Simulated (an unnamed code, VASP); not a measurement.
# SnPt in two plane-wave programs, part 2 of 2

One calculation is typed for both programs; each brings its own data sets. How far apart do they land? The cell is generated by rule, not measured, and may not be a known phase. The cell is taken from a series of runs on this material, whose earlier steps may have relaxed, scaled, displaced or heated it; both programs get it as it stands.

VASP 6.6.1 and the unnamed code.

So far. Step 5 (unnamed code: single point, LDA, pair 2): The run ends at a pressure of -3.62 GPa, with forces up to 0.18 eV/Å.

### 6. VASP: single point, LDA, pair 2

Level of this step: LDA; plane waves and PAW (Pt, Sn_d); invented cell (VASP).

The same cell, functional (in two slightly different forms), mesh and smearing now go to VASP, with its own data sets.

Contents of INCAR:

```
SYSTEM = SnPt
PREC = Accurate
ENCUT = 500
EDIFF = 1E-06
NELM = 120
ISMEAR = 1
SIGMA = 0.15
LREAL = .FALSE.
ALGO = Normal
GGA = PW92
NBANDS = 59
LASPH = .TRUE.
LORBIT = 11
LWAVE = .FALSE.
LCHARG = .FALSE.
ISIF = 2
GGA_COMPAT = .FALSE.
KPAR = 2
```

Contents of POSCAR:

```
SnPt
1.0
    0.0000000000      0.0000000000     -5.9066587008
    5.9066587008      0.0000000000      0.0000000000
    2.9533293504     -5.9066587008     -2.9533293504
Pt Sn
4 4
Direct
    0.7163765273      0.2163765273      0.5000000000
    0.2836234727      0.7836234727      0.5000000000
    0.5336234727      0.4663765273      0.0000000000
    0.9663765273      0.0336234727      0.0000000000
    0.6250000000      0.6250000000      0.2500000000
    0.1250000000      0.1250000000      0.2500000000
    0.3369073978      0.8369073978      0.8261852043
    0.9130926022      0.4130926022      0.6738147957
```

Contents of KPOINTS:

```
Automatic mesh
0
Gamma
6 6 6
0 0 0
```

Potentials, in the order of the species: Pt and Sn_d (LDA family, release 64).

Started as:

```console
mpirun -np 2 vasp_std
```

Numbers of over 12 decimals in the logs are rounded to 6 here.

The log of the run:

```text
[banner, memory and clock lines left out]
running    2 mpi-ranks, on    1 nodes
[...]
[... a notice as in an earlier step ...]

 LDA part: xc-table for (Slater(with rela. corr.)+PW92), standard interpolation
 POSCAR, INCAR and KPOINTS ok, starting setup
[...]
entering main loop
       N       E                     dE             d eps       ncg     rms          rms(c)
DAV:   1     0.112082980836E+04    0.11208E+04   -0.42811E+04  3985   0.218E+03
DAV:   2     0.146170062699E+03   -0.97466E+03   -0.93852E+03  3644   0.659E+02
DAV:   3    -0.367249129289E+02   -0.18289E+03   -0.16765E+03  3928   0.209E+02
DAV:   4    -0.488669308548E+02   -0.12142E+02   -0.11904E+02  4143   0.605E+01
[...]
DAV:  11    -0.481422685664E+02    0.62800E-05   -0.15709E-04  3868   0.898E-02    0.210E-02
DAV:  12    -0.481422718509E+02   -0.32845E-05   -0.23158E-05  4518   0.303E-02    0.669E-03
DAV:  13    -0.481422715908E+02    0.26013E-06   -0.22714E-06  2503   0.936E-03
   1 F= -.48142272E+02 E0= -.48139915E+02  d E =-.707108E-02
```

OUTCAR, selected parts (step 6):

```text
  Total       -5.2101454     -2.6377984     -5.2101454      0.0000000     -0.0000000      0.0000000
  in kB      -40.5074400    -20.5081528    -40.5074400      0.0000000     -0.0000000      0.0000000
  external PRESSURE =     -33.8410110 kB  Pullay stress =       0.0000000 kB

 POSITION                                       TOTAL-FORCE (eV/Angst)
 -----------------------------------------------------------------------------------
      2.75473     -2.95333     -5.70806        -0.060272     -0.147896      0.060272
      6.10526     -2.95333     -3.15193         0.060272     -0.147896     -0.060272
      2.75473      0.00000     -3.15193        -0.060272      0.147896     -0.060272
      0.19860      0.00000     -5.70806         0.060272      0.147896      0.060272
      4.42999     -1.47666     -4.42999         0.000000     -0.000000     -0.000000
      1.47666     -1.47666     -1.47666        -0.000000     -0.000000     -0.000000
      7.38332     -4.87999     -4.42999         0.000000      0.160335     -0.000000
      4.42999     -3.97999     -7.38332        -0.000000     -0.160335      0.000000
 -----------------------------------------------------------------------------------
    total drift:                                0.000005     -0.000003     -0.000005

  FREE ENERGIE OF THE ION-ELECTRON SYSTEM (eV)
  ---------------------------------------------------
  free  energy   TOTEN  =       -48.1422715908 eV

  energy  without entropy=      -48.1352005096  energy(sigma->0) =      -48.13991456

[... 2 parts as in an earlier step ...]

[... 1 further part left out ...]
[key lines of the parts left out:]
E-fermi :   6.2369
```

The run ends at a pressure of -3.38 GPa, with forces up to 0.17 eV/Å.

### 7. Differences

What differs besides the data sets and the points named for the pairs above, as far as they apply: the data sets hold 128 valence electrons in the unnamed code (on its default PAW (the set named soft_2) files) and 96 in VASP. Total energies have different zeros and are not compared.

Both answers:

```
      quantity  unnamed  VASP  difference
pressure (GPa)   -3.62  -3.38       -0.23
```

Forces (eV/Å; atoms numbered as in POSCAR):

```csv
atom,"unnamed code x, y, z","VASP x, y, z"
Pt1,"-0.053, -0.145, 0.053","-0.060, -0.148, 0.060"
Pt2,"0.053, -0.145, -0.053","0.060, -0.148, -0.060"
Pt3,"-0.053, 0.145, -0.053","-0.060, 0.148, -0.060"
Pt4,"0.053, 0.145, 0.053","0.060, 0.148, 0.060"
Sn5,"0.000, 0.000, 0.000","0.000, 0.000, 0.000"
Sn6,"0.000, 0.000, 0.000","0.000, 0.000, 0.000"
Sn7,"0.000, 0.178, 0.000","0.000, 0.160, 0.000"
Sn8,"0.000, -0.178, 0.000","0.000, -0.160, 0.000"
```

The forces differ by 6.7 meV/Å r.m.s., which is 8.1 % of the r.m.s. force of 0.084 eV/Å (both taken over all components).

### 8. The unnamed code: single point, LDA, pair 3

With cell and atoms fixed, the geometry can't cause a difference; cores, projectors, grids and the points listed under the comparison can.

The cell is taken from a series of runs on this material, whose earlier steps may have relaxed, scaled, displaced or heated it; both programs get it as it stands.

Contents of input.yaml:

```yaml
crystal:
  lattice:
    - [0.0, 0.0, -5.9066587008]
    - [5.9066587008, 0.0, 0.0]
    - [2.9533293504, -5.9066587008, -2.9533293504]
  atoms:
    - { symbol: Pt, position: [0.705168703, 0.205168703, 0.5] }
    - { symbol: Pt, position: [0.294831297, 0.794831297, 0.5] }
    - { symbol: Pt, position: [0.544831297, 0.455168703, 0.0] }
    - { symbol: Pt, position: [-0.044831297, 0.044831297, 0.0] }
    - { symbol: Sn, position: [0.625, 0.625, 0.25] }
    - { symbol: Sn, position: [0.125, 0.125, 0.25] }
    - { symbol: Sn, position: [0.3242098638, 0.8242098638, 0.8515802724] }
    - { symbol: Sn, position: [0.9257901362, 0.4257901362, 0.6484197276] }
kpoints:
  mp_grid: { grid: [6, 6, 6] }
hamiltonian:
  xc: lda
scf:
  occupations: { method: methfessel_paxton, width: 0.15 }
output:
  forces: true
  stress: true
  eigenvalues: true
```

Started as:

```console
dft run input.yaml --threads 4 --pin off --max-ram 7168MiB --backend cpu --events-out ev --progress --plain --runs-dir out
```

The log of the run:

```text
[...]
Crystal: 8 atoms, lattice volume = 206.075 Å³
Basis set: ecut = 420 eV, 4035 PW (Γ)
Bands: 77, of which v1, the nominal top of the filled ones, is band 64 counted from 1 (63 counted from 0)
Symmetry: 8 space group operations
[...]
k-points: 30 of 216 (time reversal used)
[...]
k-point 0: bands = [... 60 lower, 9.0425, 9.7733, 9.8129, 9.9734, 10.6969, 11.2821, 11.2821, 12.1986, ... 9 higher]
  k-point 1: bands = [... 60 lower, 9.2037, 9.7248, 9.8849, 10.3257, 11.0190, 11.3558, 11.3558, 12.3885, ... 9 higher]
  k-point 2: bands = [... 60 lower, 8.9261, 9.4008, 10.7064, 11.1998, 11.4962, 11.5677, 11.5677, 12.8785, ... 9 higher]
  k-point 29: bands = [... 60 lower, 8.9668, 9.2908, 9.8415, 9.9396, 11.9640, 12.3470, 13.1463, 13.4544, ... 9 higher]
[key lines of the parts left out:]
SCF converged after 7 iterations
Free energy (F): -72498.210045 eV
Fermi energy:    11.153356 eV
P = ⅓ Tr σ = -5.8747 GPa (-58.747 kbar)
```

Run time: 8.2 s. Hardware: 4 threads of Arm Neoverse V2, shared host.

The run ends at a pressure of -5.87 GPa, with forces up to 0.46 eV/Å.

### 9. VASP: single point, LDA, pair 3

The same cell, functional (in two slightly different forms), mesh and smearing now go to VASP, with its own data sets.

INCAR is that of step 6.

Contents of POSCAR:

```
SnPt
1.0
    0.0000000000      0.0000000000     -5.9066587008
    5.9066587008      0.0000000000      0.0000000000
    2.9533293504     -5.9066587008     -2.9533293504
Pt Sn
4 4
Direct
    0.7051687030      0.2051687030      0.5000000000
    0.2948312970      0.7948312970      0.5000000000
    0.5448312970      0.4551687030      0.0000000000
    0.9551687030      0.0448312970      0.0000000000
    0.6250000000      0.6250000000      0.2500000000
    0.1250000000      0.1250000000      0.2500000000
    0.3242098638      0.8242098638      0.8515802724
    0.9257901362      0.4257901362      0.6484197276
```

KPOINTS is that of step 6.

Started as:

```console
mpirun -np 2 vasp_std
```

The log of the run:

```text
[... set-up lines as in an earlier step ...]
 entering main loop
       N       E                     dE             d eps       ncg     rms          rms(c)
DAV:   1     0.111362096890E+04    0.11136E+04   -0.42695E+04  3982   0.218E+03
DAV:   2     0.144779741411E+03   -0.96884E+03   -0.93194E+03  3612   0.656E+02
DAV:   3    -0.362307660440E+02   -0.18101E+03   -0.16661E+03  3901   0.208E+02
DAV:   4    -0.488671482074E+02   -0.12636E+02   -0.12307E+02  4120   0.609E+01
[...]
DAV:  11    -0.480947300378E+02    0.90469E-05   -0.19695E-04  4196   0.792E-02    0.233E-02
DAV:  12    -0.480947324795E+02   -0.24418E-05   -0.24914E-05  4508   0.326E-02    0.685E-03
DAV:  13    -0.480947323186E+02    0.16089E-06   -0.21424E-06  2518   0.924E-03
   1 F= -.48094732E+02 E0= -.48092283E+02  d E =-.734685E-02
```

Parts of OUTCAR (step 9):

```text
  Total       -8.6757134     -4.5233325     -8.6757134      0.0000000      0.0000000      0.0000000
  in kB      -67.4512729    -35.1676594    -67.4512729      0.0000000      0.0000000      0.0000000
  external PRESSURE =     -56.6900684 kB  Pullay stress =       0.0000000 kB

 POSITION                                       TOTAL-FORCE (eV/Angst)
 -----------------------------------------------------------------------------------
      2.68853     -2.95333     -5.64186        -0.092479     -0.177857      0.092479
      6.17146     -2.95333     -3.21813         0.092479     -0.177857     -0.092479
      2.68853      0.00000     -3.21813        -0.092479      0.177857     -0.092479
      0.26480      0.00000     -5.64186         0.092479      0.177857      0.092479
      4.42999     -1.47666     -4.42999        -0.000000     -0.000000     -0.000000
      1.47666     -1.47666     -1.47666        -0.000000     -0.000000     -0.000000
      7.38332     -5.02999     -4.42999        -0.000000      0.445689      0.000000
      4.42999     -3.82999     -7.38332         0.000000     -0.445689     -0.000000
 -----------------------------------------------------------------------------------
    total drift:                                0.000008     -0.000001     -0.000008

  FREE ENERGIE OF THE ION-ELECTRON SYSTEM (eV)
  ---------------------------------------------------
  free  energy   TOTEN  =       -48.0947323186 eV

  energy  without entropy=      -48.0873854668  energy(sigma->0) =      -48.09228337

[... 2 parts as in an earlier step ...]

[... 1 further part left out ...]
[key lines of the parts left out:]
E-fermi :   6.2624
```

The run ends at a pressure of -5.67 GPa, with forces up to 0.45 eV/Å.

### 10. Differences

What differs besides the data sets and the points named for the pairs above, as far as they apply: the data sets hold 128 valence electrons in the unnamed code (on its default PAW (the set named soft_2) files) and 96 in VASP. Total energies have different zeros and are not compared.

The two programs side by side:

```
      quantity  unnamed  VASP  difference
pressure (GPa)   -5.87  -5.67       -0.21
```

Forces (eV/Å; atoms numbered as in POSCAR):

```
atom        unnamed x, y, z           VASP x, y, z
 Pt1  -0.085, -0.173, 0.085  -0.092, -0.178, 0.092
 Pt2  0.085, -0.173, -0.085  0.092, -0.178, -0.092
 Pt3  -0.085, 0.173, -0.085  -0.092, 0.178, -0.092
 Pt4    0.085, 0.173, 0.085    0.092, 0.178, 0.092
 Sn5    0.000, 0.000, 0.000    0.000, 0.000, 0.000
 Sn6    0.000, 0.000, 0.000    0.000, 0.000, 0.000
 Sn7    0.000, 0.464, 0.000    0.000, 0.446, 0.000
 Sn8   0.000, -0.464, 0.000   0.000, -0.446, 0.000
```

The forces differ by 7.0 meV/Å r.m.s., which is 4.5 % of the r.m.s. force of 0.157 eV/Å (both taken over all components).

### 11. What came out

| Item | Value |
| --- | --- |
| difference in pressure (single point, LDA, pair 1) | -0.25 GPa |
| r.m.s. force difference (single point, LDA, pair 2) | 6.7 meV/Å |
| r.m.s. force difference (single point, LDA, pair 3) | 7 meV/Å |

In words: The r.m.s. force difference is 7 meV/Å (single point, LDA, pair 3), within the 12 meV/Å picked in this series as the mark of a large difference. The data sets hold unlike numbers of valence electrons (128 in the unnamed code and 96 in VASP), so part of the differences may come from the potentials. 5 further pairs of this series are not shown here. How closely two codes agree says nothing of how well the functional describes the real material.

[Lines on the potential files, build, host, timing and source positions are cut from VASP's logs without a mark.]

[Logs are printed without paths, hosts, clocks, repeated set-up lines and the standing remarks that a program may print on its own settings, such as how far it seeks lower states.]

[Hosts, paths, dates, database ids (printed as entryN), source tags and the programs' standing remarks are cut or masked in the printed files.]

[VASP runs that did not converge can be left out without a line of their own.]
